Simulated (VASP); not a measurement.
Here is the system:

```xyz
63
Lattice="10.9371 0.0000 0.0000 0.0000 10.9371 0.0000 0.0000 0.0000 10.9371" Properties=species:S:1:pos:R:3 pbc="T T T"
Si     5.4685     0.0000     0.0000
Si     6.8357     1.3671     1.3671
Si     8.2028     2.7343     0.0000
Si     9.5699     4.1014     1.3671
Si     8.2028     0.0000     2.7343
Si     9.5699     1.3671     4.1014
Si     0.0000     0.0000     0.0000
Si     1.3671     1.3671     1.3671
Si     2.7343     2.7343     0.0000
Si     4.1014     4.1014     1.3671
Si     5.4685     5.4685     0.0000
Si     6.8357     6.8357     1.3671
Si     8.2028     8.2028     0.0000
Si     9.5699     9.5699     1.3671
Si     2.7343     0.0000     2.7343
Si     4.1014     1.3671     4.1014
Si     5.5001     2.7389     2.7615
Si     8.2013     5.4211     2.6926
Si     9.5699     6.8357     4.1014
Si     5.4685     0.0000     5.4685
Si     6.8357     1.3671     6.8357
Si     8.2444     2.7670     5.4277
Si     9.5699     4.1014     6.8357
Si     8.2028     0.0000     8.2028
Si     9.5699     1.3671     9.5699
Si     0.0000     5.4685     0.0000
Si     1.3671     6.8357     1.3671
Si     2.7343     8.2028     0.0000
Si     4.1014     9.5699     1.3671
Si     0.0000     2.7343     2.7343
Si     1.3671     4.1014     4.1014
Si     2.7343     5.4685     2.7343
Si     4.1014     6.8357     4.1014
Si     5.4685     8.2028     2.7343
Si     6.8357     9.5699     4.1014
Si     0.0000     0.0000     5.4685
Si     1.3671     1.3671     6.8357
Si     2.7343     2.7343     5.4685
Si     4.1014     4.1014     6.8357
Si     6.8357     6.8357     6.8357
Si     8.2028     8.2028     5.4685
Si     9.5699     9.5699     6.8357
Si     2.7343     0.0000     8.2028
Si     4.1014     1.3671     9.5699
Si     5.4685     2.7343     8.2028
Si     6.8357     4.1014     9.5699
Si     8.2028     5.4685     8.2028
Si     9.5699     6.8357     9.5699
Si     0.0000     8.2028     2.7343
Si     1.3671     9.5699     4.1014
Si     0.0000     5.4685     5.4685
Si     1.3671     6.8357     6.8357
Si     2.7343     8.2028     5.4685
Si     4.1014     9.5699     6.8357
Si     0.0000     2.7343     8.2028
Si     1.3671     4.1014     9.5699
Si     2.7343     5.4685     8.2028
Si     4.1014     6.8357     9.5699
Si     5.4685     8.2028     8.2028
Si     6.8357     9.5699     9.5699
Si     0.0000     8.2028     8.2028
Si     1.3671     9.5699     9.5699
B      5.5154     5.4957     5.4946
```

The numbers are results of PBE GGA, VASP's PBE PAW potentials (set 64) (plane waves; VASP), not measurements. Numerical set-up: PREC = Normal, LREAL = Auto, ISYM = 0, EDIFF = 1E-5, 400 eV cut-off, 1×1×1 Γ-centred mesh, Gaussian smearing of 0.050 eV, potentials Si B. Starting moments (MAGMOM): 63*0.0159. The cell's moment is fixed (NUPDOWN = 1).

At this cut-off the stress carries a Pulay error, which pulls relaxed volumes low. The supercell is sampled at Γ alone, which is coarse: total energies, pressure and levels can be off, energies of defects by several tenths of an eV.

Q: The ions are relaxed. Predict the relaxed structure.

A: 
```xyz
63
Lattice="10.9371 0.0000 0.0000 0.0000 10.9371 0.0000 0.0000 0.0000 10.9371" Properties=species:S:1:pos:R:3 pbc="T T T"
Si     5.4660    10.9255    10.9239
Si     6.8425     1.3590     1.3594
Si     8.2046     2.7270    10.9273
Si     9.5788     4.0814     1.3597
Si     8.2048    10.9322     2.7321
Si     9.5794     1.3592     4.0917
Si     0.0043    10.9341    10.9323
Si     1.3780     1.3628     1.3621
Si     2.7481     2.7336     0.0016
Si     4.1221     4.1011     1.3832
Si     5.4721     5.4590    10.9317
Si     6.8215     6.7991     1.3954
Si     8.2078     8.1871     0.0087
Si     9.5708     9.5623     1.3671
Si     2.7505     0.0066     2.7325
Si     4.1318     1.3926     4.1014
Si     5.4962     2.7284     2.7102
Si     8.2334     5.4488     2.7113
Si     9.5463     6.8037     4.1170
Si     5.4781     0.0014     5.4573
Si     6.8321     1.3972     6.7995
Si     8.2371     2.7289     5.4453
Si     9.5577     4.1062     6.8178
Si     8.2058     0.0092     8.1846
Si     9.5729     1.3643     9.5594
Si     0.0127     5.4785    10.9260
Si     1.3887     6.8216     1.3907
Si     2.7358     8.2052     0.0107
Si     4.1172     9.5497     1.3900
Si     0.0134     2.7268     2.7311
Si     1.3763     4.0967     4.0965
Si     2.7840     5.4687     2.7840
Si     4.2131     6.7204     4.2469
Si     5.4662     8.1549     2.7883
Si     6.8419     9.5617     4.0962
Si     0.0141    10.9261     5.4733
Si     1.3887     1.3897     6.8213
Si     2.7845     2.7844     5.4677
Si     4.2131     4.2454     6.7229
Si     6.6903     6.7203     6.7244
Si     8.1500     8.1548     5.4728
Si     9.5479     9.5503     6.8211
Si     2.7371     0.0135     8.2025
Si     4.1180     1.3896     9.5488
Si     5.4693     2.7863     8.1527
Si     6.8420     4.0967     9.5616
Si     8.1536     5.4702     8.1546
Si     9.5474     6.8222     9.5493
Si    10.9314     8.1884     2.7306
Si     1.3828     9.5505     4.1023
Si     0.0095     5.4634     5.4667
Si     1.3664     6.8429     6.8392
Si     2.7570     8.1877     5.4792
Si     4.1034     9.5776     6.8375
Si     0.0003     2.7342     8.1932
Si     1.3837     4.0995     9.5556
Si     2.7534     5.4842     8.1857
Si     4.1009     6.8403     9.5733
Si     5.4611     8.1862     8.1830
Si     6.8354     9.5512     9.5542
Si    10.9281     8.2064     8.2032
Si     1.3701     9.5698     9.5688
B      5.1634     5.7750     5.7743
``` The cell ends with 1.00 μB, on the first 30 sites 0.01 0.00 0.00 0.00 0.00 0.00 0.00 0.00 0.01 0.01 0.00 0.00 0.00 0.00 0.01 0.00 0.12 0.03 0.01 0.00 0.00 0.10 0.01 0.01 0.00 0.00 0.00 0.00 0.00 0.00 μB.

Q: How much energy does the relaxation gain?

A: The energy (σ→0) changes by -25.6 meV/atom, in 16 ionic steps.

```tsv
step	E(σ→0) (eV)	max force (eV/Å)	pressure (GPa)	volume (Å³)
1	-331.7809	2.597	-0.29	1308.29
2	-332.6322	1.998	-0.41	1308.29
3	-333.0352	0.956	-0.43	1308.29
4	-333.2731	0.441	-0.46	1308.29
5	-333.2770	0.546	-0.45	1308.29
6	-333.3440	0.239	-0.44	1308.29
7	-333.3493	0.247	-0.43	1308.29
8	-333.3673	0.163	-0.41	1308.29
9	-333.3688	0.162	-0.41	1308.29
10	-333.3785	0.085	-0.39	1308.29
11	-333.3803	0.100	-0.38	1308.29
12	-333.3866	0.057	-0.36	1308.29
13	-333.3877	0.061	-0.36	1308.29
14	-333.3912	0.043	-0.35	1308.29
15	-333.3914	0.050	-0.35	1308.29
16	-333.3933	0.028	-0.35	1308.29
```

The cell is a supercell with a defect, built from Si (diamond): B_Si-vac_Si.
